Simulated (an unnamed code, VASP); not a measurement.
# SnO2 (1T-SnO2 bilayer, AA): VASP beside the unnamed code

Aim: how closely do two programs agree when they are given the same cell, functional and k mesh? The cell is taken from a series of runs on this material, whose earlier steps may have relaxed, scaled, displaced or heated it; both programs get it as it stands.

Main program and level: unnamed code; plane waves, with VASP 6.6.1 beside it; PBE with D3(BJ) and PBE, spin-orbit coupling.

### 1. Set-up

The cell holds 6 atoms: 4 O and 2 Sn. Its edges and angles: a = 3.216 Å, b = 3.216 Å, c = 24.652 Å, α = 90.0°, β = 90.0°, γ = 120.0°. Vacuum lies along c.

### 2. VASP: single point, PBE with D3(BJ)

A single point takes one fixed geometry, so differences don't come from the geometry; what else differs is listed under the comparison.

Lines of VASP's logs that name or quote its potential files are left out.

File INCAR:

```
SYSTEM = SnO2
PREC = Accurate
ENCUT = 520
EDIFF = 1E-06
NELM = 120
ISMEAR = -1
SIGMA = 0.02585
LREAL = .FALSE.
ALGO = Normal
GGA = PE
IVDW = 12
NBANDS = 32
LORBIT = 11
LWAVE = .FALSE.
LCHARG = .FALSE.
ISIF = 2
LDIPOL = .TRUE.
IDIPOL = 3
DIPOL = 0.5 0.5 0.5
LVHAR = .TRUE.
LASPH = .TRUE.
GGA_COMPAT = .FALSE.
EFERMI = MIDGAP
NELMDL = -8
KPAR = 2
```

File POSCAR:

```
SnO2
1.0
    3.2161415705      0.0000000000      0.0000000000
   -1.6080707853      2.7852603022      0.0000000000
    0.0000000000      0.0000000000     24.6520990131
O Sn
4 2
Direct
    0.6666666667      0.3333333333      0.3650804743
    0.3333333333      0.6666666667      0.4472976204
    0.6666666667      0.3333333333      0.5527023796
    0.3333333333      0.6666666667      0.6349195257
    0.0000000000      0.0000000000      0.4062450328
    0.0000000000      0.0000000000      0.5937549672
```

File KPOINTS:

```
Automatic mesh
0
Gamma
18 18 1
0 0 0
```

Potentials, in the order of the species: O and Sn_d (PBE family, release 64).

On the command line:

```sh
mpirun -np 2 vasp_std
```

Numbers of over 12 decimals in the logs are rounded to 6 here.

The program printed:

```text
[banner, memory and clock lines left out]
running    2 mpi-ranks, on    1 nodes
 distrk:  each k-point on    1 cores,    2 groups
 distr:  one band on    1 cores,    1 groups

 POSCAR found type information on POSCAR O Sn
 POSCAR found :  2 types and       6 ions
 LDA part: xc-table for (Slater+PW92), standard interpolation
 POSCAR, INCAR and KPOINTS ok, starting setup
 FFT: planning ... GRIDC
 FFT: planning ... GRID_SOFT
 FFT: planning ... GRID
 WAVECAR not read
 entering main loop
       N       E                     dE             d eps       ncg     rms          rms(c)
DAV:   1     0.593526020125E+03    0.59353E+03   -0.25716E+04  2624   0.172E+03
DAV:   2     0.498588716914E+02   -0.54367E+03   -0.52448E+03  2976   0.465E+02
DAV:   3    -0.384212452465E+02   -0.88280E+02   -0.87426E+02  2960   0.196E+02
DAV:   4    -0.421529232342E+02   -0.37317E+01   -0.37184E+01  2928   0.467E+01
DAV:   5    -0.422722133980E+02   -0.11929E+00   -0.11921E+00  2936   0.807E+00
DAV:   6    -0.422774856722E+02   -0.52723E-02   -0.52721E-02  3368   0.168E+00
DAV:   7    -0.422776520918E+02   -0.16642E-03   -0.16642E-03  3320   0.242E-01
DAV:   8    -0.422776544261E+02   -0.23343E-05   -0.23343E-05  3296   0.291E-02    0.152E+01
DAV:   9    -0.362725035159E+02    0.60052E+01   -0.24141E+01  3680   0.715E+01    0.592E+00
DAV:  10    -0.363694442336E+02   -0.96941E-01   -0.21994E+00  2704   0.886E+00    0.331E+00
DAV:  11    -0.363364780256E+02    0.32966E-01   -0.27281E-01  3672   0.482E+00    0.946E-01
DAV:  12    -0.363257676310E+02    0.10710E-01   -0.63425E-02  3864   0.333E+00    0.146E-01
DAV:  13    -0.363269091408E+02   -0.11415E-02   -0.66132E-03  3024   0.826E-01    0.672E-02
DAV:  14    -0.363271280286E+02   -0.21889E-03   -0.54689E-04  3232   0.205E-01    0.245E-02
[...]
DAV:  18    -0.363273598634E+02   -0.85152E-04   -0.74595E-06  2488   0.155E-02    0.642E-03
DAV:  19    -0.363274181096E+02   -0.58246E-04   -0.71852E-06  2456   0.129E-02    0.129E-03
DAV:  20    -0.363274293060E+02   -0.11196E-04   -0.37098E-07  1992   0.432E-03    0.631E-04
DAV:  21    -0.363274370199E+02   -0.77139E-05   -0.34827E-07  1888   0.357E-03    0.578E-04
DAV:  22    -0.363274412000E+02   -0.41801E-05   -0.13033E-07  1960   0.301E-03    0.333E-04
DAV:  23    -0.363274444647E+02   -0.32647E-05   -0.16467E-07  1880   0.164E-03    0.193E-04
DAV:  24    -0.363274454713E+02   -0.10066E-05   -0.35353E-08  2040   0.188E-03    0.174E-04
DAV:  25    -0.363274464231E+02   -0.95178E-06   -0.22988E-08  2008   0.889E-04
   1 F= -.37227256E+02 E0= -.37227256E+02  d E =-.295164E-21
```

OUTCAR, selected parts (step 2):

```text
ion  position               nearest neighbor table
   1  0.667  0.333  0.365-   5 2.12   5 2.12   5 2.12
   2  0.333  0.667  0.447-   5 2.11   5 2.11   5 2.11
   3  0.667  0.333  0.553-   6 2.11   6 2.11   6 2.11
   4  0.333  0.667  0.635-   6 2.12   6 2.12   6 2.12
   5  0.000  0.000  0.406-   2 2.11   2 2.11   2 2.11   1 2.12   1 2.12   1 2.12
   6  0.000  0.000  0.594-   3 2.11   3 2.11   3 2.11   4 2.12   4 2.12   4 2.12

  LATTYP: Found a hexagonal cell.
 ALAT       =     3.2161415705
 C/A-ratio  =     7.6651162496

 Subroutine GETGRP returns: Found 12 space group operations
 (whereof 12 operations were pure point group operations)

The static configuration has the point symmetry D_3d.

 Found     37 irreducible k-points:

   k-points           NKPTS =     37   k-points in BZ     NKDIM =     37   number of bands    NBANDS=     32

   dimension x,y,z NGX =    24 NGY =   24 NGZ =  192
   dimension x,y,z NGXF=    48 NGYF=   48 NGZF=  384

   ENCUT  =  520.0 eV  38.22 Ry    6.18 a.u.   5.98  5.98 45.84*2*pi/ulx,y,z

   NELECT =      52.0000    total number of electrons

 k-points in reciprocal lattice and weights: Automatic mesh
   0.00000000  0.00000000  0.00000000       0.003
   0.05555556 -0.00000000  0.00000000       0.019
   0.11111111 -0.00000000  0.00000000       0.019
   0.16666667  0.00000000  0.00000000       0.019
   0.22222222  0.00000000  0.00000000       0.019
   0.27777778  0.00000000  0.00000000       0.019
   0.33333333  0.00000000  0.00000000       0.019
   0.38888889  0.00000000  0.00000000       0.019
   0.44444444  0.00000000  0.00000000       0.019
[...]
0.33333333  0.27777778  0.00000000       0.037
   0.33333333  0.33333333  0.00000000       0.006

 dipolmoment           0.000000      0.000000     -0.000000 electrons x Angstroem

 average (electrostatic) potential at core
       1 -77.1633       2 -77.1864       3 -77.1864       4 -77.1633       5-108.9118
       6-108.9118

 E-fermi :  -2.6054

 k-point     1 :       0.0000    0.0000    0.0000
  band No.  band energies     occupation
    ...
     22      -4.5657      2.00000
     23      -4.5657      2.00000
     24      -4.5292      2.00000
     25      -4.5292      2.00000
     26      -4.0753      2.00000
     27      -1.4518      0.00000
     28      -0.7308      0.00000
     29       1.9316      0.00000
     30       2.0967      0.00000
     31       4.2878      0.00000
    ...

 k-point     2 :       0.0556   -0.0000    0.0000
  band No.  band energies     occupation
    ...
     22      -4.6424      2.00000
     23      -4.5192      2.00000
     24      -4.4808      2.00000
     25      -4.4083      2.00000
     26      -4.0008      2.00000
     27      -1.2677      0.00000
     28      -0.6044      0.00000
     29       2.0435      0.00000
     30       2.2217      0.00000
     31       4.3434      0.00000
    ...

 k-point     3 :       0.1111   -0.0000    0.0000
  band No.  band energies     occupation
    ...
     22      -4.7658      2.00000
     23      -4.4395      2.00000
     24      -4.3946      2.00000
     25      -4.2956      2.00000
     26      -3.8967      2.00000
     27      -0.7983      0.00000
     28      -0.2664      0.00000
     29       2.3434      0.00000
     30       2.5590      0.00000
     31       4.5072      0.00000
    ...

 Edisp (eV)   -0.89981

  Total       0.38622     0.38622     0.10911    -0.00000     0.00000    -0.00000
  in kB       2.80216     2.80216     0.79162    -0.00000     0.00000    -0.00000
  external pressure =        2.13 kB  Pullay stress =        0.00 kB

  energy-cutoff  :      520.00
  volume of cell :      220.83
      direct lattice vectors                 reciprocal lattice vectors
     3.216141571  0.000000000  0.000000000     0.310931586  0.179516435  0.000000000
    -1.608070785  2.785260302  0.000000000     0.000000000  0.359032870  0.000000000
     0.000000000  0.000000000 24.652099013     0.000000000  0.000000000  0.040564497

 POSITION                                       TOTAL-FORCE (eV/Angst)
 -----------------------------------------------------------------------------------
      1.60807      0.92842      9.00000         0.000000     -0.000000     -0.052077
     -0.00000      1.85684     11.02683        -0.000000     -0.000000      0.051652
      1.60807      0.92842     13.62527         0.000000      0.000000     -0.051652
     -0.00000      1.85684     15.65210        -0.000000      0.000000      0.052077
      0.00000      0.00000     10.01479         0.000000     -0.000000     -0.002813
      0.00000      0.00000     14.63731         0.000000      0.000000      0.002813
 -----------------------------------------------------------------------------------
    total drift:                               -0.000000      0.000000      0.000000

  FREE ENERGIE OF THE ION-ELECTRON SYSTEM (eV)
  ---------------------------------------------------
  free  energy   TOTEN  =       -37.2272555029 eV

  energy  without entropy=      -37.2272555029  energy(sigma->0) =      -37.22725550

 vacuum level on the upper side and lower side of the slab         4.530         4.530

 total charge
# of ion       s       p       d       tot
------------------------------------------
    1        1.576   3.424   0.000   5.000
    2        1.577   3.426   0.000   5.003
    3        1.577   3.426   0.000   5.003
    4        1.576   3.424   0.000   5.000
    5        0.918   1.041  10.310  12.269
    6        0.918   1.041  10.310  12.269
--------------------------------------------------
tot          8.143  15.782  20.621  44.545

[... 3 further parts left out ...]
```

### 3. The unnamed code: single point, PBE with D3(BJ)

The unnamed code runs on its default PAW (the set named soft_2) files.

The same cell, functional, mesh and smearing now go to the unnamed code, which takes its cutoff from its data sets.

File input.yaml:

```yaml
crystal:
  lattice:
    - [3.2161415705, 0.0, 0.0]
    - [-1.6080707853, 2.7852603022, 0.0]
    - [0.0, 0.0, 24.6520990131]
  atoms:
    - { symbol: O, position: [0.6666666667, 0.3333333333, 0.3650804743] }
    - { symbol: Sn, position: [0.0, 0.0, 0.4062450328] }
    - { symbol: O, position: [0.3333333333, 0.6666666667, 0.4472976204] }
    - { symbol: O, position: [0.6666666667, 0.3333333333, 0.5527023796] }
    - { symbol: Sn, position: [0.0, 0.0, 0.5937549672] }
    - { symbol: O, position: [0.3333333333, 0.6666666667, 0.6349195257] }
kpoints:
  mp_grid: { grid: [18, 18, 1] }
  band_path:
    path: [[0, 0, 0], [0.5, 0, 0], [0.33333333, 0.33333333, 0], [0, 0, 0]]
    npoints: 16
hamiltonian:
  xc: pbe
  dispersion: d3bj
scf:
  occupations: { method: fermi_dirac, width: 0.02585 }
  convergence: { dr2_threshold: 1.0e-10 }
efield:
  axis: 3
  dipole_correction: true
  ramp_position: 0.97
  ramp_width: 0.06
  amplitude: 0
output:
  dos: { projected: true, e_range: [-6, 5] }
  bader: true
  write_potential: true
  write_density: true
  volumetric_format: npy
  elf: true
```

On the command line:

```sh
dft run input.yaml --threads 4 --pin off --max-ram 6144MiB --backend cpu --events-out ev --progress --plain --runs-dir out
```

The program printed:

```text
Engine: dft, x86_64-unknown-linux-gnu
Pseudopotentials: kind: paw
Pseudopotential: O, paw, valence charge 6, recommended cutoff 420 eV (normal), O.paw
Pseudopotential: Sn, paw, valence charge 14, recommended cutoff 420 eV (normal), Sn.paw
Functional definition: PBE
  parameter kappa = 0.804
  parameter beta = 0.066725
  exchange = pbe_x(kappa = kappa, mu = beta*pi^2/3)
  correlation = pbe_c(beta = beta)
Crystal: 6 atoms, lattice volume = 220.828 Å³
Basis set: ecut = 420 eV, 4415 PW (Γ)
Bands: 32, of which v1, the nominal top of the filled ones, is band 26 counted from 1 (25 counted from 0)
Symmetry: 6 space group operations
k-points: 37 of 324 (time reversal used)
Non-local potential: O, projectors of the file, l = 0: 2, l = 1: 2, l = 2: 1
Non-local potential: Sn, projectors of the file, l = 0: 2, l = 1: 2, l = 2: 2, l = 3: 2
PAW form: soft (Blöchl's): semilocal exchange-correlation on the pseudo side does not see the compensation charge
PAW one-centre angular grid: O, 110 points (default); XC on 64 Gauss nodes
PAW one-centre angular grid: Sn, 590 points (default); XC on 64 Gauss nodes
Initial density: superposition of atomic densities (neutral atoms: chi_scale 0, normalization atom), corrected by the library's trained network
Initial wavefunctions: pseudopotential atomic-orbital guess
Functional: x = pbe(κ = 0.804, μ = 0.219515), c = pbe(β = 0.066725)
SCF iter   1: F=—  HF=-14317.906551 eV  |F-HF|=—  |Δ(HF+E_count)|=         —  Δρ=1.18e-3  dr2=1.95e-3  ethr=1.77e-3  p=0.000 e·Å  D=1.74e-13 V/Å  ΔV_dip=-0.00 eV  dr2_dipole=9.80e-9  V_vac-E_F(+/−)=7.01/7.01 eV  ⟨swp⟩=11.1  Hψ=6846  notcnv=0
efield: sawtooth ramp at fractional position 0.9700 (set: `efield.ramp_position`, or a place that a band, a saddle search or an elastic batch's reference lends), width 0.0600; the density the first Hamiltonian is built on has a dipole p = 0.000 e·Å; the dipole correction subtracts the counter field D = 1.74e-13 V/Å, which shifts the + side's vacuum level by -0.00 eV against the − side's; the planar-averaged density in the ramp window peaks in size at 4.0e-7 e/Å³
preconditioner: auto → none  [insulator: Δε(μ)=2.324 eV  Ē_g=18.580 eV  σ=0.026 eV  W_gap=1.00  n_scr=16 (ndim 8)  ℏωp=18.0 eV  f_vac=0.627  D(μ)=0.00/eV (n_scr^D=0)  ε∞_Penn≈1.9]
SCF iter   2: F=—  HF=-14317.908051 eV  |F-HF|=—  |Δ(HF+E_count)|=   1.50e-3  Δρ=7.87e-4  dr2=7.32e-4  ethr=3.75e-6  p=0.000 e·Å  D=6.34e-5 V/Å  ΔV_dip=-0.00 eV  dr2_dipole=6.12e-8  V_vac-E_F(+/−)=7.06/7.06 eV  ⟨swp⟩=3.2  Hψ=3356  notcnv=0  defer=72
SCF iter   3: F=—  HF=-14317.908114 eV  |F-HF|=—  |Δ(HF+E_count)|=   6.33e-5  Δρ=3.62e-4  dr2=1.74e-4  ethr=1.41e-6  p=-0.000 e·Å  D=-5.28e-5 V/Å  ΔV_dip=0.00 eV  dr2_dipole=6.43e-8  V_vac-E_F(+/−)=7.05/7.05 eV  ⟨swp⟩=2.6  Hψ=1932  notcnv=0  defer=72
SCF iter   4: F=—  HF=-14317.908358 eV  |F-HF|=—  |Δ(HF+E_count)|=   2.44e-4  Δρ=3.84e-4  dr2=5.06e-4  ethr=3.35e-7  p=0.000 e·Å  D=1.34e-4 V/Å  ΔV_dip=-0.00 eV  dr2_dipole=4.35e-7  V_vac-E_F(+/−)=7.06/7.07 eV  ⟨swp⟩=3.9  Hψ=2712  notcnv=0  defer=72  recentre
SCF iter   5: F=—  HF=-14317.908312 eV  |F-HF|=—  |Δ(HF+E_count)|=   4.60e-5  Δρ=8.08e-5  dr2=1.22e-5  ethr=3.35e-7  p=-0.000 e·Å  D=-2.18e-5 V/Å  ΔV_dip=0.00 eV  dr2_dipole=9.40e-9  V_vac-E_F(+/−)=7.06/7.06 eV  ⟨swp⟩=3.1  Hψ=2220  notcnv=0  defer=72
SCF iter   6: F=—  HF=-14317.908331 eV  |F-HF|=—  |Δ(HF+E_count)|=   1.91e-5  Δρ=1.97e-5  dr2=4.24e-7  ethr=2.34e-8  p=0.000 e·Å  D=2.15e-6 V/Å  ΔV_dip=-0.00 eV  dr2_dipole=1.61e-10  V_vac-E_F(+/−)=7.06/7.06 eV  ⟨swp⟩=2.2  Hψ=1606  notcnv=0  defer=72
SCF iter   7: F=—  HF=-14317.908271 eV  |F-HF|=—  |Δ(HF+E_count)|=   5.98e-5  Δρ=1.16e-5  dr2=4.25e-7  ethr=8.16e-10  p=-0.000 e·Å  D=-5.41e-5 V/Å  ΔV_dip=0.00 eV  dr2_dipole=6.37e-8  V_vac-E_F(+/−)=7.06/7.06 eV  ⟨swp⟩=3.0  Hψ=2396  notcnv=0  defer=72
SCF iter   8: F=—  HF=-14317.908271 eV  |F-HF|=—  |Δ(HF+E_count)|=   9.27e-8  Δρ=4.81e-6  dr2=4.57e-8  ethr=8.16e-10  p=0.000 e·Å  D=5.86e-6 V/Å  ΔV_dip=-0.00 eV  dr2_dipole=5.69e-10  V_vac-E_F(+/−)=7.06/7.06 eV  ⟨swp⟩=2.1  Hψ=1375  notcnv=0  defer=72
SCF iter   9: F=—  HF=-14317.908271 eV  |F-HF|=—  |Δ(HF+E_count)|=   4.13e-9  Δρ=1.74e-6  dr2=5.71e-9  ethr=8.79e-11  p=0.000 e·Å  D=9.32e-7 V/Å  ΔV_dip=-0.00 eV  dr2_dipole=1.07e-11  V_vac-E_F(+/−)=7.06/7.06 eV  ⟨swp⟩=2.0  Hψ=2071  notcnv=0  defer=72
SCF iter  10: F=—  HF=-14317.908271 eV  |F-HF|=—  |Δ(HF+E_count)|=   3.76e-9  Δρ=2.58e-7  dr2=1.13e-10  ethr=1.10e-11  p=-0.000 e·Å  D=-7.24e-7 V/Å  ΔV_dip=0.00 eV  dr2_dipole=2.84e-12  V_vac-E_F(+/−)=7.06/7.06 eV  ⟨swp⟩=2.0  Hψ=2074  notcnv=0  defer=72
SCF iter  11: F=-14317.908271 eV  HF=-14317.908271 eV  |F-HF|=5.09e-11  |Δ(HF+E_count)|=  2.36e-11  Δρ=9.80e-8  dr2=1.38e-11  ethr=1.00e-12  p=0.000 e·Å  D=2.29e-7 V/Å  ΔV_dip=-0.00 eV  dr2_dipole=1.09e-13  V_vac-E_F(+/−)=7.06/7.06 eV  ⟨swp⟩=11.8  Hψ=4567  notcnv=0
SCF 1 converged in 11 iterations: F = -14317.908271 eV  dr2 = 1.38e-11
  greatest PAW one-centre occupation: 0.996 electrons in one spin orbital (limit 2), on the Sn atom at site 1 (counted from 0), in its partial waves of l = 2
NSCF: frozen V_eff on 49 k-points
efield: sawtooth ramp at fractional position 0.9700 (kept from the solve that this one continues, or follows in the run), width 0.0600; the density the first Hamiltonian is built on has a dipole p = 0.000 e·Å; the dipole correction subtracts the counter field D = 2.29e-7 V/Å, which shifts the + side's vacuum level by -0.00 eV against the − side's; the planar-averaged density in the ramp window peaks in size at 7.7e-7 e/Å³
WARN: The output density's exchange-correlation potential varies sharply where the density is thin. Do not read a vacuum level from v_tot or v_xc, or from such a field of the output density. On a cell that repeats whose density bears no net charge and no dipole along the vacuum's axis use v_es (v_loc + v_h of the components); under efield.dipole_correction with no amplitude use v_es + v_field, which holds any externa [...]
SCF converged after 11 iterations
Free energy (F): -14317.908271 eV
Harris-Foulkes:  -14317.908271 eV  (|F-HF|=5.09e-11)
Internal energy: -14317.908271 eV  (E = F + TS)
E sigma→0 (E₀):  -14317.908271 eV
Fermi energy:    -1.438162 eV
Dipole field:    D = -0.000000 V/Å  (p = -0.000000 e·Å, saw-weighted, corrected)
Work function:   Φ+ = 7.0627 eV   Φ− = 7.0627 eV
Levels:          The Fermi level and band energies are counted from a zero that moves with the ramp; work functions are not
--- Per-component energies (eV) ---
  E_band       = -717.408611
  E_kinetic    = 1076.503949
  E_local      = -51844.052325  (includes V_loc(G=0)·N_el)
  E_nonlocal   = 132.840645
  E_hartree    = 25682.304706
  E_xc         = -1054.365282
  E_vxc        = -562.811233  (∫ρ·V_xc dr)
  E_paw        = -8924.943846  (= ΣΔE_a)
  E_vpaw       = -884.508822  (= ΣTr[D̂ρ^β])
  E_aug_tail   = 0.009630  (compensation charges beyond the density's cutoff)
  E_efield     = 0.000000  (sawtooth field / dipole correction)
  E_vefield    = 0.000000  (∫n·V_field dr)
  E_ewald      = 20614.694162
  E_disp       = -0.899910  (pairwise vdW)
  E_smearing   = -0.000000  (= −TS)
  E_closure    = -0.000000  (closes the sum)
  Σ components = -14317.908271   (vs F -14317.908271, Δ=0.00e0)
--- Band table (eV; the first three rows and the last of 37) ---
  k-point 0: bands = [... 22 lower, -3.4552, -3.4184, -3.4184, -2.9676, -0.3266, 0.3952, 3.0388, 3.2097, ... 2 higher]
  k-point 1: bands = [... 22 lower, -3.4085, -3.3699, -3.2992, -2.8937, -0.1432, 0.5211, 3.1508, 3.3348, ... 2 higher]
  k-point 2: bands = [... 22 lower, -3.3289, -3.2835, -3.1884, -2.7914, 0.3247, 0.8581, 3.4511, 3.6723, ... 2 higher]
  k-point 36: bands = [... 22 lower, -3.0270, -3.0270, -2.7467, -2.7467, 3.5642, 3.6075, 6.7704, 7.4860, ... 2 higher]
--- Bader charges: 6 sites ---
  site symbol  charge [e]  shift [e]
     0      O     -1.1823     0.0060
     1     Sn      2.3635     0.0121
     2      O     -1.1812     0.0061
     3      O     -1.1812     0.0061
     4     Sn      2.3635     0.0121
     5      O     -1.1823     0.0060
  estimated error of the sums over rays = 3.6e-4 e
```

The job ended after 24 s (4 threads of Intel Xeon Platinum 8559C (Emerald Rapids), shared host; peak memory 0.72 GiB).

In the SCF lines HF is the Harris–Foulkes energy and dr2 the Hartree energy of the density residual, in eV; the loop may stop once dr2 is under the threshold and the program's other checks hold. Hψ counts applications of the Hamiltonian.

### 4. Side by side

Known differences besides the potentials themselves: the cutoff is 420 eV in the unnamed code and 520 eV in VASP. Total energies have different zeros and are not compared.

The two programs side by side:

```
              quantity  unnamed  VASP  difference
gap on the k mesh (eV)   2.331  2.307      +0.023
```

A gap on the mesh is an upper bound, since the band edges may lie between its points. Where the cell holds vacuum, a pressure given here is an average over it and none of the material.

(Part 1 of 2 ends here.)

[Lines on the potential files, build, host, timing and source positions are cut from VASP's logs without a mark.]

[Logs are printed without paths, hosts, clocks, repeated set-up lines and the standing remarks that a program may print on its own settings, such as how far it seeks lower states.]

[Hosts, paths, dates, database ids (printed as entryN), source tags and the programs' standing remarks are cut or masked in the printed files.]

[VASP runs that did not converge can be left out without a line of their own.]
